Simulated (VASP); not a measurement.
Output of a VASP run:

File OSZICAR:
```
       N       E                     dE             d eps       ncg     rms          rms(c)
DAV:   1     0.206545460339E+03    0.20655E+03   -0.14260E+04  6208   0.126E+03
DAV:   2    -0.180176156520E+02   -0.22456E+03   -0.21755E+03  7292   0.360E+02
DAV:   3    -0.356647550525E+02   -0.17647E+02   -0.17294E+02 11048   0.746E+01
DAV:   4    -0.363627966629E+02   -0.69804E+00   -0.69315E+00  7980   0.153E+01
DAV:   5    -0.363899894335E+02   -0.27193E-01   -0.27291E-01  9368   0.253E+00    0.233E+01
DAV:   6    -0.347156290061E+02    0.16744E+01   -0.56037E+00  7136   0.137E+01    0.932E+00
DAV:   7    -0.346295495892E+02    0.86079E-01   -0.99880E-01  9864   0.536E+00    0.264E+00
DAV:   8    -0.346173851214E+02    0.12164E-01   -0.65043E-02  7460   0.166E+00    0.808E-01
DAV:   9    -0.346167579970E+02    0.62712E-03   -0.41921E-03  9300   0.534E-01    0.159E-01
DAV:  10    -0.346167693022E+02   -0.11305E-04   -0.41610E-04  9116   0.174E-01    0.459E-02
DAV:  11    -0.346167842933E+02   -0.14991E-04   -0.53115E-05  7684   0.500E-02    0.188E-02
DAV:  12    -0.346167823321E+02    0.19612E-05   -0.91689E-06  7396   0.264E-02    0.436E-03
DAV:  13    -0.346167804066E+02    0.19256E-05   -0.83109E-07  7992   0.635E-03    0.168E-03
DAV:  14    -0.346167801900E+02    0.21658E-06   -0.68709E-08  4692   0.215E-03    0.618E-04
DAV:  15    -0.346167800615E+02    0.12849E-06   -0.10803E-08  4504   0.870E-04    0.175E-04
DAV:  16    -0.346167799621E+02    0.99353E-07   -0.43330E-09  4416   0.410E-04
   1 F= -.34616780E+02 E0= -.34616780E+02  d E =0.000000E+00
```

**OUTCAR**
```
------------------------ aborting loop because EDIFF is reached ----------------------------------------
  FORCE on cell =-STRESS in cart. coord.  units (eV):
  Direction    XX          YY          ZZ          XY          YZ          ZX
  --------------------------------------------------------------------------------------
  Total        0.0381978     -0.0278045      0.0348824      0.0000000      0.0000000      0.0000000
  in kB        0.9037116     -0.6578196      0.8252728      0.0000000      0.0000000      0.0000000
  external PRESSURE =       0.3570549 kB  Pullay stress =       0.0000000 kB
  volume of cell :       67.72
      direct lattice vectors                 reciprocal lattice vectors
     1.856313428 -4.908398468  0.000000000     0.269351066 -0.101866220  0.000000000
     1.856313428  4.908398468  0.000000000     0.269351066  0.101866220  0.000000000
     0.000000000  0.000000000  3.716189073     0.000000000  0.000000000  0.269092875
  FREE ENERGIE OF THE ION-ELECTRON SYSTEM (eV)
  ---------------------------------------------------
  free  energy   TOTEN  =       -34.6167799621 eV

  energy  without entropy=      -34.6167799621  energy(sigma->0) =      -34.61677996

 total charge

# of ion       s       p       d       tot
------------------------------------------
    1        2.163   5.991   1.779   9.933
    2        2.163   5.991   1.779   9.933
    3        0.762   0.979   0.000   1.741
    4        0.762   0.979   0.000   1.741
--------------------------------------------------
tot          5.851  13.939   3.557  23.347
```
(Selected blocks of OUTCAR.)

File POSCAR:
```
ZrSi
1
    1.8563134276    -4.9083984676     0.0000000000
    1.8563134276     4.9083984676    -0.0000000000
    0.0000000000    -0.0000000000     3.7161890729
Zr Si
2 2
Direct
  0.6449425055   0.3550574945   0.2500000000
  0.3550574945   0.6449425055   0.7500000000
  0.9212779372   0.0787220628   0.2500000000
  0.0787220628   0.9212779372   0.7500000000
```

Question: Write an INCAR and KPOINTS that could have produced this output.

Answer: This is not unique; one that fits is the input of the run itself, LDA (Ceperley-Alder, Perdew-Zunger), plane waves, VASP's LDA PAW potentials (set 64).

**KPOINTS**
```
Automatic mesh
0
Gamma
  10 10 9
0 0 0
```

INCAR:
```
! general
SYSTEM =ZrSi
PREC   =Accurate
ENCUT  =400
LREAL  =.FALSE.
LASPH  =.TRUE.   ! aspherical one-centre terms

! electronic loop
EDIFF  =1E-7
NELM   =100   ! most electronic steps
ALGO   =Normal   ! blocked Davidson
LMAXMIX=4   ! l cut-off of mixed one-centre charges

! smearing
ISMEAR =-5

! ions
ISIF   =2   ! forces and stress, cell fixed

! output
LWAVE  =.FALSE.
LCHARG =.TRUE.
LORBIT =11
NEDOS  =601   ! DOS grid

! other
LEFG   =.TRUE.
```

POTCAR, in this order: Zr_sv Si (LDA.64 set). Program: vasp_std.

For a metal the tetrahedron method with Blöchl corrections gives inexact stress and forces.

The structure comes from a computed database's ZrSi entry (Cmcm); how it stands against other phases isn't given here. It was relaxed first.
